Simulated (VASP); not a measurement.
# MgBr2 (P-3m1) in VASP: a series of runs

The runs below take MgBr2 through single point, with PBE.

Program: VASP 6.6.1. These are calculated values, not measurements. Logs are shortened: lines on timing, memory, paths and dates and some standing lists are left out, and cuts for length are marked.

**1. Starting point**

The structure is trigonal, space group P-3m1 (No. 164). The conventional cell has a = 3.827 Å, b = 3.827 Å, c = 6.269 Å, α = 90.00°, β = 90.00°, γ = 120.00°. Mg (site symmetry -3m) is surrounded by 6 Br at 2.67 Å. Around Br (site symmetry 3m) lie 3 Mg at 2.67 Å.

The cell was built by a generator and needn't be a form met in nature.

**2. Single point, PBE**

INCAR reads:

```
ALGO = Fast
EDIFF = 1E-6
ENCUT = 520
GGA = PE
ISIF = 2
ISMEAR = 0
LASPH = T
LCHARG = T
LELF = T
LREAL = F
LVHAR = T
LWAVE = F
NBANDS = 15
NELM = 100
PREC = Accurate
SIGMA = 0.01
```

KPOINTS reads:

```
k-points
0
Gamma
  6 6 4
```

POSCAR reads:

```
MgBr2
1.0
    3.8274155897      0.0000000000      0.0000000000
   -1.9137077948      3.3146391315      0.0000000000
    0.0000000000      0.0000000000      6.2693382161
Mg Br
1 2
Direct
    0.0000000000      0.0000000000      0.0000000000
    0.3333333333      0.6666666667      0.2392319090
    0.6666666667      0.3333333333      0.7607680910
```

Potentials or basis: VASP PAW PBE potentials, release 64 (Mg, Br).

On the command line:

```
$ cat potpaw_PBE.64/Mg/POTCAR potpaw_PBE.64/Br/POTCAR > POTCAR
$ mpirun -np 1 vasp_std > vasp.out
```

OUTCAR:

```text
EDIFF = 1E-6
   ENCUT = 520
   GGA = PE
   ISIF = 2
   ISMEAR = 0
   LASPH = T
   LREAL = F
   NELM = 100
   PREC = Accurate

 ion  position               nearest neighbor table
   1  0.000  0.000  0.000-   2 2.67   3 2.67   2 2.67   3 2.67   3 2.67   2 2.67
   2  0.333  0.667  0.239-   1 2.67   1 2.67   1 2.67
   3  0.667  0.333  0.761-   1 2.67   1 2.67   1 2.67

  LATTYP: Found a hexagonal cell.
 ALAT       =     3.8274155897
 C/A-ratio  =     1.6380082249

  Lattice vectors:

 A1 = (   3.8274155897,   0.0000000000,   0.0000000000)
 A2 = (  -1.9137077948,   3.3146391315,   0.0000000000)
 A3 = (   0.0000000000,   0.0000000000,   6.2693382161)

Analysis of symmetry for initial positions (statically):
=====================================================================
 Subroutine PRICEL returns:
 Original cell was already a primitive cell.

 Routine SETGRP: Setting up the symmetry group for a
 hexagonal supercell.

 Subroutine GETGRP returns: Found 12 space group operations
 (whereof 12 operations were pure point group operations)
 out of a pool of 24 trial point group operations.

The static configuration has the point symmetry D_3d.

Analysis of symmetry for dynamics (positions and initial velocities):
=====================================================================
 Subroutine PRICEL returns:
 Original cell was already a primitive cell.

 Routine SETGRP: Setting up the symmetry group for a
 hexagonal supercell.

 Subroutine GETGRP returns: Found 12 space group operations
 (whereof 12 operations were pure point group operations)
 out of a pool of 24 trial point group operations.

The dynamic configuration has the point symmetry D_3d.

 Subroutine INISYM returns: Found 12 space group operations
 (whereof 12 operations are pure point group operations),
 and found     1 'primitive' translations

----------------------------------------------------------------------------------------

                                     Primitive cell

  volume of cell :      79.5360

  direct lattice vectors                    reciprocal lattice vectors
     3.827415590  0.000000000  0.000000000     0.261272908  0.150845984  0.000000000
    -1.913707795  3.314639131  0.000000000     0.000000000  0.301691967  0.000000000
     0.000000000  0.000000000  6.269338216     0.000000000  0.000000000  0.159506469

  length of vectors
     3.827415590  3.827415590  6.269338216     0.301691967  0.301691967  0.159506469

[... 94 lines left out ...]
   EMIN   =  10.00;   EMAX   =-10.00  energy-range for DOS
   EFERMI =   0.00;   METHOD = LEGACY
   ISMEAR =     0;   SIGMA  =   0.01  broadening in eV -4-tet -1-fermi 0-gaus
   EFERMI_NEDOS =   21; number of points for ismear=-14 and -15
   IALGO  =     68    algorithm
   IMIX   =      4    mixing-type and parameters
     AMIX     =   0.40;   BMIX     =  1.00
     AMIX_MAG =   1.60;   BMIX_MAG =  1.00
  volume/ion in A,a.u.               =      26.51       178.91
  Fermi-wavevector in a.u.,A,eV,Ry     =   0.959239  1.812699 12.519265  0.920140
  Thomas-Fermi vector in A             =   2.088418
   LORBIT       =      0    0 simple, 1 ext, 2 COOP (PROOUT), +10 PAW based schemes
   GGA     = PE    functional components
   LHFCALC =     F    Hartree Fock is set to
   AEXX    =    0.0000 exact exchange contribution
   IVDW    =     0    specifies the selected vdW correction
   LEPSILON=     F    determine dielectric tensor
   LRPA    =     F    only Hartree local field effects (RPA)
 non-spin polarized calculation
 RMM-DIIS sequential band-by-band and
 Gauss-broadening in eV      SIGMA  =   0.01
  energy-cutoff  :      520.00
  volume of cell :       79.54
 maximum number of plane-waves:      2172
   NGX = 15   NGY = 15   NGZ = 23

 number of electron      16.0000004 magnetization

 Free energy of the ion-electron system (eV)
  ---------------------------------------------------
  ext. energy  EPLUGINS =         0.00000000
  ---------------------------------------------------
  free energy    TOTEN  =        -9.27330475 eV

  energy without entropy =       -9.27330475  energy(sigma->0) =       -9.27330475

 E-fermi :   0.3329     XC(G=0):  -8.3928

 val. band max:        0.2869719883   @ k =   0.0000   0.0000   0.0000
 cond. band min:       4.6405572526   @ k =   0.0000   0.0000   0.0000
 fundamental gap:      4.3535852643
 Fermi energy:         0.3329371738

 k-point     1 :       0.0000    0.0000    0.0000
  band No.  band energies     occupation
      1     -13.6067      2.00000
      2     -12.9307      2.00000
      3      -3.1650      2.00000
      4      -0.2967      2.00000
      5      -0.2967      2.00000
      6       0.1168      2.00000
      7       0.1168      2.00000
      8       0.2870      2.00000
      9       4.6406      0.00000
     10       6.2010      0.00000
     11       9.1276      0.00000
     12       9.1276      0.00000
     13       9.9545      0.00000
     14      10.4618      0.00000
[... 401 lines left out ...]
      2     -12.8102      2.00000
      3      -2.7304      2.00000
      4      -2.4766      2.00000
      5      -2.4766      2.00000
      6      -1.8176      2.00000
      7      -0.2640      2.00000
      8      -0.2640      2.00000
      9       6.9268      0.00000
     10       7.7338      0.00000
     11       7.7338      0.00000
     12       9.7082      0.00000
     13      10.3569      0.00000
     14      10.8206      0.00000
     15      10.8207      0.00000

------------------------ aborting loop because EDIFF is reached ----------------------------------------

  FORCE on cell =-STRESS in cart. coord.  units (eV):
  Direction    XX          YY          ZZ          XY          YZ          ZX
  --------------------------------------------------------------------------------------
  -------------------------------------------------------------------------------------
  Total        0.7726803      0.7726803      0.8774537      0.0000000      0.0000000     -0.0000000
  in kB       15.5649183     15.5649183     17.6754801      0.0000000      0.0000000     -0.0000000
  external PRESSURE =      16.2684389 kB  Pullay stress =       0.0000000 kB

 VOLUME and BASIS-vectors are now :
 -----------------------------------------------------------------------------
  energy-cutoff  :      520.00
  volume of cell :       79.54
      direct lattice vectors                 reciprocal lattice vectors
     3.827415590  0.000000000  0.000000000     0.261272908  0.150845984  0.000000000
    -1.913707795  3.314639131  0.000000000     0.000000000  0.301691967  0.000000000
     0.000000000  0.000000000  6.269338216     0.000000000  0.000000000  0.159506469

 POSITION                                       TOTAL-FORCE (eV/Angst)
 -----------------------------------------------------------------------------------
      0.00000      0.00000      0.00000        -0.000000      0.000000      0.000000
     -0.00000      2.20976      1.49983         0.000000      0.000000      0.036240
      1.91371      1.10488      4.76951        -0.000000     -0.000000     -0.036240
 -----------------------------------------------------------------------------------
    total drift:                               -0.000000      0.000000      0.000000

  FREE ENERGIE OF THE ION-ELECTRON SYSTEM (eV)
  ---------------------------------------------------
  free  energy   TOTEN  =        -9.2733047501 eV

  energy  without entropy=       -9.2733047501  energy(sigma->0) =       -9.27330475
```

Run time: 27 s. Hardware: 1 thread of Intel Xeon Platinum 8375C at 2.90GHz (Ice Lake), shared host; peak memory 0.19 GiB.

What came out:

| Quantity | Value |
| --- | --- |
| Free energy | -9.2733 eV |
| Pressure | 1.6 GPa |
| Largest force | 0.036 eV/Å |
| Band gap on the k mesh | 4.35 eV, direct |

Forces in eV/Å, atoms in the order of the input:
```
Mg   0.000  0.000  0.000
Br   0.000  0.000  0.036
Br   0.000  0.000 -0.036
```

Stress tensor (GPa, compression positive):
```
1.56 0.00 0.00
0.00 1.56 0.00
0.00 0.00 1.77
```

Levels at points of the mesh, in eV from the valence-band top:
| k point | band 4 | band 5 | band 6 | band 7 | band 8 | band 9 | band 10 | band 11 | band 12 | band 13 |
| --- | --- | --- | --- | --- | --- | --- | --- | --- | --- | --- |
| (0.00, 0.00, 0.00) | -0.58 | -0.58 | -0.17 | -0.17 | 0.00 | 4.35 | 5.91 | 8.84 | 8.84 | 9.67 |
| (0.50, 0.00, 0.00) | -2.80 | -1.74 | -1.40 | -0.85 | -0.53 | 5.37 | 6.68 | 7.07 | 9.07 | 9.86 |
| (0.00, 0.00, 0.50) | -1.32 | -0.50 | -0.50 | -0.26 | -0.26 | 5.55 | 5.92 | 8.67 | 8.67 | 9.79 |
| (0.50, 0.00, 0.50) | -3.18 | -1.24 | -1.07 | -0.77 | -0.74 | 5.25 | 6.46 | 7.36 | 8.19 | 9.82 |

Caveat: this functional lacks dispersion, which binds the layers, so the pressure and a relaxed spacing across them are unreliable. Expect the measured gap to be larger: semilocal functionals such as PBE lack the derivative discontinuity.

**3. Single point, PBE**

INCAR reads:

```
PREC = Accurate
ENCUT = 520
EDIFF = 1E-6
ISMEAR = 0
SIGMA = 0.01
LREAL = F
LASPH = T
NELM = 80
ALGO = Fast
ISIF = 2
LWAVE = F
LCHARG = F
GGA = PE
NBANDS = 15
```

KPOINTS reads:

```
regular mesh
0
Gamma
  6 6 4
```

POSCAR is that of step 2.

Potentials or basis: VASP PAW PBE potentials, release 64 (Mg, Br).

On the command line:

```
$ cat potpaw_PBE.64/Mg/POTCAR potpaw_PBE.64/Br/POTCAR > POTCAR
$ mpirun -np 1 vasp_std > vasp.out
```

Wall time 25 s (1 thread of Intel Xeon Platinum 8375C at 2.90GHz (Ice Lake), shared host); peak memory 0.19 GiB.

Results (log left out):

| Quantity | Value |
| --- | --- |
| Free energy | -9.2733 eV |
| Pressure | 1.6 GPa |
| Largest force | 0.036 eV/Å |
| Band gap on the k mesh | 4.35 eV, direct |

Forces in eV/Å, atoms in the order of the input:
```
Mg   0.000  0.000  0.000
Br   0.000  0.000  0.036
Br   0.000  0.000 -0.036
```

Stress tensor (GPa, compression positive):
```
1.56 0.00 0.00
0.00 1.56 0.00
0.00 0.00 1.77
```

Levels at points of the mesh, in eV from the valence-band top:
```tsv
k point	band 6	band 7	band 8	band 9	band 10	band 11
(0.00, 0.00, 0.00)	-0.17	-0.17	0.00	4.35	5.91	8.84
(0.50, 0.00, 0.00)	-1.40	-0.85	-0.53	5.37	6.68	7.07
(0.00, 0.00, 0.50)	-0.50	-0.26	-0.26	5.55	5.92	8.67
(0.50, 0.00, 0.50)	-1.07	-0.77	-0.74	5.25	6.46	7.36
```

Caveat: this functional lacks dispersion, which binds the layers, so the pressure and a relaxed spacing across them are unreliable. Expect the measured gap to be larger: semilocal functionals such as PBE lack the derivative discontinuity.
